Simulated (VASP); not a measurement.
# NaSnF3 in VASP: single point with PBEsol

Aim: the single point of NaSnF3 with PBEsol.

All numbers are computed with VASP 6.6.1; they aren't measurements. Logs are shortened: lines on timing, memory, paths and dates and some standing lists are left out, and cuts for length are marked.

**1. The cell of the first run**

The typed cell holds 10 atoms: a = 4.408 Å, b = 8.737 Å, c = 4.407 Å, α = 90.00°, β = 91.43°, γ = 90.01°.

**2. Single point, PBEsol**

The input, INCAR:

```
SYSTEM = NaSnF3
ALGO = Normal
EDIFF = 1E-6
ENCUT = 520
GGA = PS
ISIF = 2
ISMEAR = -1
LASPH = .TRUE.
LCHARG = .FALSE.
LREAL = .FALSE.
LWAVE = .FALSE.
NBANDS = 53
NELM = 60
PREC = Accurate
SIGMA = 0.05
```

The input, KPOINTS:

```
k-points
0
G
  4 2 4
  0 0 0
```

The input, POSCAR:

```
NaSnF3
1.0
    4.4072083854      0.0001117331     -0.0553271216
   -0.0012691549      8.7365892687      0.0011766940
   -0.0545057571     -0.0003392236      4.4070535765
Na Sn F
2 2 6
Direct
   -0.0809319901      0.0516202439      0.0757292943
   -0.0808216701      0.5516137282      0.0757762380
    0.4337999681      0.3016005627      0.4379312730
    0.5569232701      0.8015607313      0.5611012020
    0.4137386961      0.1240580532      0.1229302822
    0.8718541911     -0.0208467846      0.5810718438
   -0.0831898242      0.3016117350      0.2790358275
    0.7158393629      0.8015915905      0.0780463193
    0.4138141958      0.4791774658      0.1229633369
   -0.1280629556      0.6240364743      0.5811105787
```

Potentials or basis: VASP PAW PBE potentials, release 64 (Na_pv, Sn_d, F).

Run with:

```console
cat potpaw_PBE.64/Na_pv/POTCAR potpaw_PBE.64/Sn_d/POTCAR potpaw_PBE.64/F/POTCAR > POTCAR
mpirun -np 1 vasp_std > vasp.out
```

OUTCAR:

```text
SYSTEM = NaSnF3
   EDIFF = 1E-6
   ENCUT = 520
   GGA = PS
   ISIF = 2
   ISMEAR = -1
   LASPH = .TRUE.
   LREAL = .FALSE.
   NELM = 60
   PREC = Accurate

 ion  position               nearest neighbor table
   1  0.919  0.052  0.076-   5 2.27   6 2.27   6 2.33   5 2.33
   2  0.919  0.552  0.076-  10 2.27   9 2.27  10 2.33   9 2.33
   3  0.434  0.302  0.438-   5 2.08   9 2.08   7 2.26   7 2.37
   4  0.557  0.802  0.561-   6 2.08  10 2.08   8 2.26   8 2.37
   5  0.414  0.124  0.123-   3 2.08   1 2.27   1 2.33
   6  0.872  0.979  0.581-   4 2.08   1 2.27   1 2.33
   7  0.917  0.302  0.279-   3 2.26   3 2.37
   8  0.716  0.802  0.078-   4 2.26   4 2.37
   9  0.414  0.479  0.123-   3 2.08   2 2.27   2 2.33
  10  0.872  0.624  0.581-   4 2.08   2 2.27   2 2.33

  LATTYP: Found a base centered monoclinic cell.
 ALAT       =    25.7605494816
 B/A-ratio  =     0.2389297200
 C/A-ratio  =     0.4183349634
 COS(beta)  =    -0.9800827185

  Lattice vectors:

 A1 = (   4.5149507447,   8.7373794490,  -8.8682575806)
 A2 = (   8.8676533730,   8.7371519585,  -4.5165311257)
 A3 = (  -4.4604449876,  -8.7370402254,   4.4612040041)

Analysis of symmetry for initial positions (statically):
=====================================================================
 Subroutine PRICEL returns:
 Original cell was already a primitive cell.

 Routine SETGRP: Setting up the symmetry group for a
 base centered monoclinic supercell.

 Subroutine GETGRP returns: Found  1 space group operations
 (whereof  1 operations were pure point group operations)
 out of a pool of  4 trial point group operations.

The static configuration has the point symmetry C_1 .

Analysis of symmetry for dynamics (positions and initial velocities):
=====================================================================
 Subroutine PRICEL returns:
 Original cell was already a primitive cell.

 Routine SETGRP: Setting up the symmetry group for a
 base centered monoclinic supercell.

 Subroutine GETGRP returns: Found  1 space group operations
 (whereof  1 operations were pure point group operations)
 out of a pool of  4 trial point group operations.

The dynamic configuration has the point symmetry C_1 .

 Subroutine INISYM returns: Found  1 space group operations
 (whereof  1 operations are pure point group operations),
 and found     1 'primitive' translations

[... 132 lines left out ...]
   POTIM  = 0.5000    time-step for ionic-motion
   TEBEG  =    0.0;   TEEND  =   0.0 temperature during run
   PSTRESS=    0.0 pullay stress
   NELECT =      84.0000    total number of electrons
   NUPDOWN=      -1.0000    fix difference up-down
   EMIN   =  10.00;   EMAX   =-10.00  energy-range for DOS
   EFERMI =   0.00;   METHOD = LEGACY
   ISMEAR =    -1;   SIGMA  =   0.05  broadening in eV -4-tet -1-fermi 0-gaus
   EFERMI_NEDOS =   21; number of points for ismear=-14 and -15
   IALGO  =     38    algorithm
   IMIX   =      4    mixing-type and parameters
     AMIX     =   0.40;   BMIX     =  1.00
     AMIX_MAG =   1.60;   BMIX_MAG =  1.00
  volume/ion in A,a.u.               =      16.97       114.49
  Fermi-wavevector in a.u.,A,eV,Ry     =   1.295107  2.447398 22.821096  1.677303
  Thomas-Fermi vector in A             =   2.426648
   LORBIT       =      0    0 simple, 1 ext, 2 COOP (PROOUT), +10 PAW based schemes
   GGA     = PS    functional components
   LHFCALC =     F    Hartree Fock is set to
   AEXX    =    0.0000 exact exchange contribution
   IVDW    =     0    specifies the selected vdW correction
   LEPSILON=     F    determine dielectric tensor
   LRPA    =     F    only Hartree local field effects (RPA)
 non-spin polarized calculation
  energy-cutoff  :      520.00
  volume of cell :      169.66
 maximum number of plane-waves:      4608
 NGX is ok and might be reduce to    36
   NGX = 17   NGY = 33   NGZ = 17

 number of electron      83.9999992 magnetization

 Free energy of the ion-electron system (eV)
  ---------------------------------------------------
  ext. energy  EPLUGINS =         0.00000000
  ---------------------------------------------------
  free energy    TOTEN  =       -47.53550646 eV

  energy without entropy =      -47.53550646  energy(sigma->0) =      -47.53550646

 E-fermi :   1.9531     XC(G=0):  -8.8470

 val. band max:        0.9210954640   @ k =   0.5000  -0.0000   0.5000
 cond. band min:       4.2695822855   @ k =   0.0000   0.0000   0.0000
 fundamental gap:      3.3484868215
 Fermi energy:         1.9531437204

 k-point     1 :       0.0000    0.0000    0.0000
  band No.  band energies     occupation
      1     -21.3218      2.00000
      2     -21.2881      2.00000
      3     -21.1927      2.00000
      4     -21.1446      2.00000
      5     -21.0059      2.00000
      6     -20.9950      2.00000
[... 1109 lines left out ...]
     52      10.5649      0.00000
     53      11.7523      0.00000

------------------------ aborting loop because EDIFF is reached ----------------------------------------

  FORCE on cell =-STRESS in cart. coord.  units (eV):
  Direction    XX          YY          ZZ          XY          YZ          ZX
  --------------------------------------------------------------------------------------
  -------------------------------------------------------------------------------------
  Total        0.0453892      0.1440187      0.0474307      0.0015605     -0.0002067     -0.0142525
  in kB        0.4286238      1.3600134      0.4479030      0.0147362     -0.0019524     -0.1345906
  external PRESSURE =       0.7455134 kB  Pullay stress =       0.0000000 kB

 VOLUME and BASIS-vectors are now :
 -----------------------------------------------------------------------------
  energy-cutoff  :      520.00
  volume of cell :      169.66
      direct lattice vectors                 reciprocal lattice vectors
     4.407208385  0.000111733 -0.055327122     0.226936236  0.000032589  0.002806715
    -0.001269155  8.736589269  0.001176694    -0.000002792  0.114461142  0.000008776
    -0.054505757 -0.000339224  4.407053577     0.002849008 -0.000030152  0.226944207

 POSITION                                       TOTAL-FORCE (eV/Angst)
 -----------------------------------------------------------------------------------
      4.04633      0.45106      0.28295         0.003343      0.000430     -0.003400
      4.04618      4.81930      0.28374         0.003312      0.000657     -0.003343
      1.88759      2.63486      1.90634        -0.009426     -0.000331      0.134406
      2.42288      7.00278      2.44293        -0.133547     -0.000266      0.010605
      1.81657      1.08385      0.51902         0.000311     -0.053209     -0.055405
      3.80953      8.55436      2.51373         0.054949      0.053356     -0.000925
      4.02498      2.63507      1.17936         0.015271     -0.000599     -0.010469
      3.14958      7.00323      0.30529         0.010967      0.000075     -0.015009
      1.81646      4.18638      0.51957         0.000614      0.052937     -0.055019
      3.81034      5.45185      2.51348         0.054205     -0.053051     -0.001442
 -----------------------------------------------------------------------------------
    total drift:                               -0.001651     -0.000919     -0.002386

  FREE ENERGIE OF THE ION-ELECTRON SYSTEM (eV)
  ---------------------------------------------------
  free  energy   TOTEN  =       -47.5355064646 eV

  energy  without entropy=      -47.5355064645  energy(sigma->0) =      -47.53550646
```

OSZICAR:

```text
N       E                     dE             d eps       ncg     rms          rms(c)
DAV:   1     0.123814727037E+04    0.12381E+04   -0.40753E+04  2346   0.213E+03
DAV:   2     0.167636510604E+03   -0.10705E+04   -0.10170E+04  2408   0.651E+02
DAV:   3    -0.388118373095E+02   -0.20645E+03   -0.20283E+03  2326   0.246E+02
DAV:   4    -0.519246380900E+02   -0.13113E+02   -0.13020E+02  2480   0.684E+01
DAV:   5    -0.522783839858E+02   -0.35375E+00   -0.35341E+00  2377   0.120E+01    0.123E+01
DAV:   6    -0.476331939057E+02    0.46452E+01   -0.16662E+01  3130   0.262E+01    0.499E+00
DAV:   7    -0.475792510247E+02    0.53943E-01   -0.10506E+00  2447   0.492E+00    0.281E+00
DAV:   8    -0.475264308351E+02    0.52820E-01   -0.17635E-01  2641   0.282E+00    0.613E-01
DAV:   9    -0.475307832112E+02   -0.43524E-02   -0.30696E-02  3004   0.134E+00    0.230E-01
DAV:  10    -0.475352117948E+02   -0.44286E-02   -0.13519E-02  2226   0.881E-01    0.838E-02
DAV:  11    -0.475353992597E+02   -0.18746E-03   -0.57114E-04  2835   0.216E-01    0.397E-02
DAV:  12    -0.475354855193E+02   -0.86260E-04   -0.16974E-04  2508   0.754E-02    0.220E-02
DAV:  13    -0.475355008282E+02   -0.15309E-04   -0.24518E-05  2624   0.495E-02    0.141E-02
DAV:  14    -0.475355063506E+02   -0.55224E-05   -0.11933E-05  2101   0.206E-02    0.604E-03
DAV:  15    -0.475355064646E+02   -0.11402E-06   -0.52332E-06  1947   0.192E-02
   1 F= -.47535506E+02 E0= -.47535506E+02  d E =-.111743E-09
```

Wall time 2.6 min (1 thread of AMD EPYC 7R13 (Zen 3), shared host); peak memory 0.34 GiB.

Results:

* Free energy: -47.5355 eV
* Pressure: 0.1 GPa
* Largest force: 0.135 eV/Å
* Band gap on the k mesh: 3.35 eV (least direct gap 4.10 eV)

Forces in eV/Å, atoms in the order of the input:
```
Na   0.003  0.000 -0.003
Na   0.003  0.001 -0.003
Sn  -0.009  0.000  0.134
Sn  -0.134  0.000  0.011
F    0.000 -0.053 -0.055
F    0.055  0.053 -0.001
F    0.015 -0.001 -0.010
F    0.011  0.000 -0.015
F    0.001  0.053 -0.055
F    0.054 -0.053 -0.001
```

Levels at points of the mesh, in eV from the valence-band top:
```csv
k point,band 38,band 39,band 40,band 41,band 42,band 43,band 44,band 45,band 46,band 47
"(0.00, 0.00, 0.00)",-2.78,-2.75,-2.61,-1.71,-0.75,3.35,6.17,6.18,6.51,6.72
"(0.50, 0.00, 0.00)",-2.84,-2.68,-2.62,-0.60,-0.42,3.76,4.21,4.93,6.29,6.45
"(0.00, 0.50, 0.00)",-2.93,-2.72,-2.72,-1.23,-1.23,4.47,4.47,6.36,6.36,6.74
"(0.50, 0.50, 0.00)",-2.80,-2.72,-2.64,-0.59,-0.42,4.00,4.45,4.71,5.49,6.46
"(0.00, 0.00, 0.50)",-2.84,-2.68,-2.62,-0.60,-0.42,3.76,4.21,4.93,6.29,6.45
"(0.50, 0.00, 0.50)",-2.72,-2.60,-2.58,-0.17,0.00,4.42,4.45,5.20,6.10,6.14
"(0.00, 0.50, 0.50)",-2.80,-2.72,-2.64,-0.59,-0.42,4.00,4.45,4.71,5.49,6.46
"(0.50, 0.50, 0.50)",-2.77,-2.62,-2.62,-0.08,-0.08,4.59,4.59,5.66,5.66,5.76
```

Caveat: the PAW data sets were made with another functional, which shifts forces and pressure a little; spin-orbit coupling is left out, which moves the levels of the heavy elements. A k mesh can miss the band edges.
